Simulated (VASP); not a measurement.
# SmB2 (P6/mmm) in VASP: single point with PBEsol

Aim: the single point of SmB2 with PBEsol.

All numbers are computed with VASP 6.6.1; they aren't measurements. Logs are shortened: lines on timing, memory, paths and dates and some standing lists are left out, and cuts for length are marked.

## (1) The cell of the first run

Symmetry: P6/mmm, No. 191, hexagonal system. The conventional cell has a = 3.214 Å, b = 3.214 Å, c = 4.078 Å, α = 90.00°, β = 90.00°, γ = 120.00°. Sm (site symmetry 6/mmm) has 12 B at 2.76 Å and 6 Sm at 3.21 Å within 3.6 Å. Within 2.5 Å of B (site symmetry -6m2) lie 3 B at 1.86 Å.

## (2) Single point, PBEsol, collinear spin, ferromagnetic start

Input file POSCAR:

```
SmB2
1.0
    3.2137194508      0.0000000000      0.0000000000
   -1.6068597254      2.7831626850      0.0000000000
    0.0000000000      0.0000000000      4.0779582209
Sm B
1 2
Direct
    0.0000000000      0.0000000000      0.0000000000
    0.3333333333      0.6666666667      0.5000000000
    0.6666666667      0.3333333333      0.5000000000
```

Input file INCAR.step1:

```
SYSTEM = SmB2
ALGO = Normal
EDIFF = 1E-7
ENCUT = 520
GGA = PS
ISIF = 2
ISMEAR = 0
ISPIN = 2
LASPH = .TRUE.
LCHARG = .TRUE.
LMAXMIX = 6
LREAL = .FALSE.
LWAVE = .FALSE.
MAGMOM = 5.93 0 0
NBANDS = 22
NELM = 150
PREC = Accurate
SIGMA = 0.05
```

Input file KPOINTS.step1:

```
k-points
0
G
  10 10 8
  0 0 0
```

Input file INCAR.step2:

```
SYSTEM = SmB2
ALGO = Normal
EDIFF = 1E-7
ENCUT = 520
GGA = PS
ICHARG = 11
ISIF = 2
ISMEAR = -5
ISPIN = 2
LASPH = .TRUE.
LCHARG = .FALSE.
LMAXMIX = 6
LORBIT = 11
LREAL = .FALSE.
LWAVE = .FALSE.
MAGMOM = 5.93 0 0
NBANDS = 22
NEDOS = 1001
NELM = 150
PREC = Accurate
SIGMA = 0.05
```

Input file KPOINTS.step2:

```
k-points
0
G
  15 15 12
  0 0 0
```

Potentials or basis: VASP PAW PBE potentials, release 64 (Sm, B).

Command:

```console
$ cat potpaw_PBE.64/Sm/POTCAR potpaw_PBE.64/B/POTCAR > POTCAR
$ cp INCAR.step1 INCAR
$ cp KPOINTS.step1 KPOINTS
$ mpirun -np 1 vasp_std > vasp.out
$ cp INCAR.step2 INCAR
$ cp KPOINTS.step2 KPOINTS
$ mpirun -np 1 vasp_std > vasp.out
```

OUTCAR:

```text
SYSTEM = SmB2
   EDIFF = 1E-7
   ENCUT = 520
   GGA = PS
   ICHARG = 11
   ISIF = 2
   ISMEAR = -5
   ISPIN = 2
   LASPH = .TRUE.
   LORBIT = 11
   LREAL = .FALSE.
   NELM = 150
   PREC = Accurate

 ion  position               nearest neighbor table
   1  0.000  0.000  0.000-   2 2.76   3 2.76   2 2.76   3 2.76   2 2.76   2 2.76   3 2.76   3 2.76
                             3 2.76   3 2.76   2 2.76   2 2.76
   2  0.333  0.667  0.500-   3 1.86   3 1.86   3 1.86   1 2.76   1 2.76   1 2.76   1 2.76   1 2.76
                             1 2.76
   3  0.667  0.333  0.500-   2 1.86   2 1.86   2 1.86   1 2.76   1 2.76   1 2.76   1 2.76   1 2.76
                             1 2.76

  LATTYP: Found a hexagonal cell.
 ALAT       =     3.2137194508
 C/A-ratio  =     1.2689216602

  Lattice vectors:

 A1 = (   3.2137194508,   0.0000000000,   0.0000000000)
 A2 = (  -1.6068597254,   2.7831626850,   0.0000000000)
 A3 = (   0.0000000000,   0.0000000000,   4.0779582209)

Analysis of symmetry for initial positions (statically):
=====================================================================
 Subroutine PRICEL returns:
 Original cell was already a primitive cell.

 Routine SETGRP: Setting up the symmetry group for a
 hexagonal supercell.

 Subroutine GETGRP returns: Found 24 space group operations
 (whereof 24 operations were pure point group operations)
 out of a pool of 24 trial point group operations.

The static configuration has the point symmetry D_6h.

Analysis of symmetry for dynamics (positions and initial velocities):
=====================================================================
 Subroutine PRICEL returns:
 Original cell was already a primitive cell.

 Routine SETGRP: Setting up the symmetry group for a
 hexagonal supercell.

 Subroutine GETGRP returns: Found 24 space group operations
 (whereof 24 operations were pure point group operations)
 out of a pool of 24 trial point group operations.

The dynamic configuration has the point symmetry D_6h.

Analysis of structural, dynamic, and magnetic symmetry:
=====================================================================
 Subroutine PRICEL returns:
 Original cell was already a primitive cell.

 Routine SETGRP: Setting up the symmetry group for a
 hexagonal supercell.

 Subroutine GETGRP returns: Found 24 space group operations
 (whereof 24 operations were pure point group operations)
 out of a pool of 24 trial point group operations.

The overall configuration has the point symmetry D_6h.

 Subroutine INISYM returns: Found 24 space group operations
 (whereof 24 operations are pure point group operations),
 and found     1 'primitive' translations

----------------------------------------------------------------------------------------

                                     Primitive cell

  volume of cell :      36.4745

  direct lattice vectors                    reciprocal lattice vectors
     3.213719451  0.000000000  0.000000000     0.311165929  0.179651733  0.000000000
    -1.606859725  2.783162685  0.000000000     0.000000000  0.359303466  0.000000000
     0.000000000  0.000000000  4.077958221     0.000000000  0.000000000  0.245220757

  length of vectors
     3.213719451  3.213719451  4.077958221     0.359303466  0.359303466  0.245220757

  position of ions in fractional coordinates (direct lattice)
     0.000000000  0.000000000  0.000000000
     0.333333333  0.666666667  0.500000000
     0.666666667  0.333333333  0.500000000

  ion indices of the primitive-cell ions
   primitive index   ion index
                 1           1
                 2           2
                 3           3

----------------------------------------------------------------------------------------

 KPOINTS: k-points

Automatic generation of k-mesh.
 Grid dimensions read from file:
 generate k-points for:   15   15   12

 Generating k-lattice:

  Cartesian coordinates                     Fractional coordinates (reciprocal lattice)
     0.020744395  0.011976782  0.000000000     0.066666667 -0.000000000  0.000000000
     0.000000000  0.023953564  0.000000000     0.000000000  0.066666667  0.000000000
     0.000000000  0.000000000  0.020435063     0.000000000  0.000000000  0.083333333

  Length of vectors
     0.023953564  0.023953564  0.020435063

  Shift w.r.t. Gamma in fractional coordinates (k-lattice)
     0.000000000  0.000000000  0.000000000

 TETIRR: Found   2748 inequivalent tetrahedra from    16200

 Subroutine IBZKPT returns following result:
 ===========================================

 Found    189 irreducible k-points:

 Following reciprocal coordinates:
            Coordinates               Weight
  0.000000  0.000000  0.000000      1.000000
  0.066667  0.000000  0.000000      6.000000
  0.133333  0.000000  0.000000      6.000000
  0.200000  0.000000  0.000000      6.000000
  0.266667  0.000000  0.000000      6.000000
  0.333333 -0.000000  0.000000      6.000000
[... 16 lines left out ...]
  0.333333  0.200000  0.000000     12.000000
  0.400000  0.200000  0.000000      6.000000
 [... further k-points ...]
   k-points           NKPTS =    189   k-points in BZ     NKDIM =    189   number of bands    NBANDS=     22
   number of dos      NEDOS =   1001   number of ions     NIONS =      3
   total plane-waves  NPLWV =  17280
   dimension x,y,z NGX =    24 NGY =   24 NGZ =   30
   dimension x,y,z NGXF=    48 NGYF=   48 NGZF=   60
   ions per type =               1   2
   NGX,Y,Z   is equivalent  to a cutoff of  12.42, 12.42, 12.23 a.u.
   NGXF,Y,Z  is equivalent  to a cutoff of  24.83, 24.83, 24.46 a.u.
 SYSTEM =  SmB2
   PREC   = accura    normal or accurate (medium, high low for compatibility)
   ISTART =      0    job   : 0-new  1-cont  2-samecut
   ICHARG =     11    charge: 1-file 2-atom 10-const
   ISPIN  =      2    spin polarized calculation?
   LNONCOLLINEAR =      F non collinear calculations
   LSORBIT =      F    spin-orbit coupling
   LASPH  =      T    aspherical Exc in radial PAW
   ENCUT  =  520.0 eV  38.22 Ry    6.18 a.u.   5.98  5.98  7.58*2*pi/ulx,y,z
   NELM   =    150;   NELMIN=  2; NELMDL=  0     # of ELM steps
   EDIFF  = 0.1E-06   stopping-criterion for ELM
   LREAL  =      F    real-space projection
   EDIFFG = 0.1E-05   stopping-criterion for IOM
   NSW    =      0    number of steps for IOM
   IBRION =     -1    ionic relax: 0-MD 1-quasi-New 2-CG
   NFREE  =      0    steps in history (QN), initial steepest desc. (CG)
   ISIF   =      2    stress and relaxation
   ISYM   =      2    0-nonsym 1-usesym 2-fastsym
   POTIM  = 0.5000    time-step for ionic-motion
   TEBEG  =    0.0;   TEEND  =   0.0 temperature during run
   PSTRESS=    0.0 pullay stress
   NELECT =      22.0000    total number of electrons
   NUPDOWN=      -1.0000    fix difference up-down
   EMIN   =  10.00;   EMAX   =-10.00  energy-range for DOS
   EFERMI =   0.00;   METHOD = LEGACY
   ISMEAR =    -5;   SIGMA  =   0.05  broadening in eV -4-tet -1-fermi 0-gaus
   EFERMI_NEDOS =   21; number of points for ismear=-14 and -15
   IALGO  =     38    algorithm
   IMIX   =      4    mixing-type and parameters
     AMIX     =   0.40;   BMIX     =  1.00
     AMIX_MAG =   1.60;   BMIX_MAG =  1.00
  volume/ion in A,a.u.               =      12.16        82.05
  Fermi-wavevector in a.u.,A,eV,Ry     =   1.383203  2.613875 26.031357  1.913251
  Thomas-Fermi vector in A             =   2.507823
   LORBIT       =     11    0 simple, 1 ext, 2 COOP (PROOUT), +10 PAW based schemes
   GGA     = PS    functional components
   LHFCALC =     F    Hartree Fock is set to
   AEXX    =    0.0000 exact exchange contribution
   IVDW    =     0    specifies the selected vdW correction
   LEPSILON=     F    determine dielectric tensor
   LRPA    =     F    only Hartree local field effects (RPA)
 spin polarized calculation
 Fermi weights with tetrahedron method with Bloechl corrections
  energy-cutoff  :      520.00
  volume of cell :       36.47
 maximum number of plane-waves:      1008
 NGX is ok and might be reduce to    24

 number of electron      21.9999998 magnetization       5.7916163

 Free energy of the ion-electron system (eV)
  ---------------------------------------------------
  ext. energy  EPLUGINS =         0.00000000
  ---------------------------------------------------
  free energy    TOTEN  =       -24.66619553 eV

  energy without entropy =      -24.66619553  energy(sigma->0) =      -24.66619553

 E-fermi :   5.0600     XC(G=0): -12.1007

 val. band max:        5.1977983201   @ k =   0.0000   0.0000   0.4167
 cond. band min:       5.0019270500   @ k =   0.0000   0.0000   0.0000
 fundamental gap:     -0.1958712701
 Fermi energy:         5.0599604387

 spin component 1

 k-point     1 :       0.0000    0.0000    0.0000
  band No.  band energies     occupation
      1     -34.4756      1.00000
      2     -14.1112      1.00000
      3     -13.0254      1.00000
      4     -13.0254      1.00000
      5      -5.6808      1.00000
      6       3.4608      1.00000
[... 574 lines left out ...]
      6      -1.2743      1.00000
[... 14 lines left out ...]
     21      15.1594      0.00000
     22      16.2420      0.00000

 [... further k-points ...]

 spin component 2

 k-point     1 :       0.0000    0.0000    0.0000
  band No.  band energies     occupation
      1     -32.0113      1.00000
      2     -12.3656      1.00000
      3     -11.0508      1.00000
      4     -11.0508      1.00000
      5      -5.5299      1.00000
      6       4.2216      1.00000
[... 574 lines left out ...]
      6      -1.1171      1.00000
[... 14 lines left out ...]
     21      15.6450      0.00000
     22      17.0600      0.00000

 [... further k-points ...]

------------------------ aborting loop because EDIFF is reached ----------------------------------------

  FORCE on cell =-STRESS in cart. coord.  units (eV):
  Direction    XX          YY          ZZ          XY          YZ          ZX
  --------------------------------------------------------------------------------------
  -------------------------------------------------------------------------------------
  Total       -1.3150830     -1.3150830     -0.5296891      0.0000000      0.0000000     -0.0000000
  in kB      -57.7662809    -57.7662809    -23.2671007      0.0000000      0.0000000     -0.0000000
  external PRESSURE =     -46.2665542 kB  Pullay stress =       0.0000000 kB

 VOLUME and BASIS-vectors are now :
 -----------------------------------------------------------------------------
  energy-cutoff  :      520.00
  volume of cell :       36.47
      direct lattice vectors                 reciprocal lattice vectors
     3.213719451  0.000000000  0.000000000     0.311165929  0.179651733  0.000000000
    -1.606859725  2.783162685  0.000000000     0.000000000  0.359303466  0.000000000
     0.000000000  0.000000000  4.077958221     0.000000000  0.000000000  0.245220757

 POSITION                                       TOTAL-FORCE (eV/Angst)
 -----------------------------------------------------------------------------------
      0.00000      0.00000      0.00000         0.000000      0.000000      0.000000
     -0.00000      1.85544      2.03898        -0.000000     -0.000000      0.000000
      1.60686      0.92772      2.03898         0.000000      0.000000     -0.000000
 -----------------------------------------------------------------------------------
    total drift:                                0.000000     -0.000000      0.000000

  FREE ENERGIE OF THE ION-ELECTRON SYSTEM (eV)
  ---------------------------------------------------
  free  energy   TOTEN  =       -24.6661955256 eV

  energy  without entropy=      -24.6661955256  energy(sigma->0) =      -24.66619553

 total charge

# of ion       s       p       d       f       tot
--------------------------------------------------
    1        2.048   5.643   0.725   5.292  13.708
    2        0.677   1.139   0.000   0.000   1.816
    3        0.677   1.139   0.000   0.000   1.816
--------------------------------------------------
tot          3.402   7.921   0.725   5.292  17.340

 magnetization (x)

# of ion       s       p       d       f       tot
--------------------------------------------------
    1       -0.002  -0.051   0.196   5.188   5.331
    2       -0.008  -0.028   0.000   0.000  -0.037
    3       -0.008  -0.028   0.000   0.000  -0.037
--------------------------------------------------
tot         -0.019  -0.108   0.196   5.188   5.257
```

Wall time 6.7 min (1 thread of Intel Xeon Platinum 8259CL at 2.50GHz (Skylake/Cascade Lake), shared host); peak memory 0.36 GiB.

What came out:

* Net moment: 5.79 μB per cell
* Site moments: Sm +5.33; B -0.04 μB
* Valence electrons inside the program's atomic spheres: Sm 13.71; B 1.82

Levels at points of the mesh, in eV from the Fermi level:
Spin up:
| k point | band 12 | band 13 | band 14 | band 15 | band 16 | band 17 |
| --- | --- | --- | --- | --- | --- | --- |
| (0.00, 0.00, 0.00) | -0.30 | -0.27 | -0.27 | -0.05 | 0.33 | 4.88 |
| (0.00, 0.00, 0.50) | -0.20 | -0.05 | 1.24 | 1.24 | 1.67 | 2.73 |
Spin down:
```csv
k point,band 6,band 7,band 8,band 9,band 10,band 11
"(0.00, 0.00, 0.00)",-0.84,-0.27,-0.27,-0.06,2.46,3.37
"(0.00, 0.00, 0.50)",-4.21,0.17,0.17,2.46,2.70,2.95
```

Caveat: the magnetic or orbital state may not be the lowest; the PAW data sets were made with another functional, which shifts forces and pressure a little; spin-orbit coupling is left out, which moves the levels of the heavy elements; semilocal functionals describe open f shells poorly, which spoils levels, moments and volumes; tetrahedron occupations give inexact forces and stress in metals. The state reached can hang on the start; a lower one may exist.
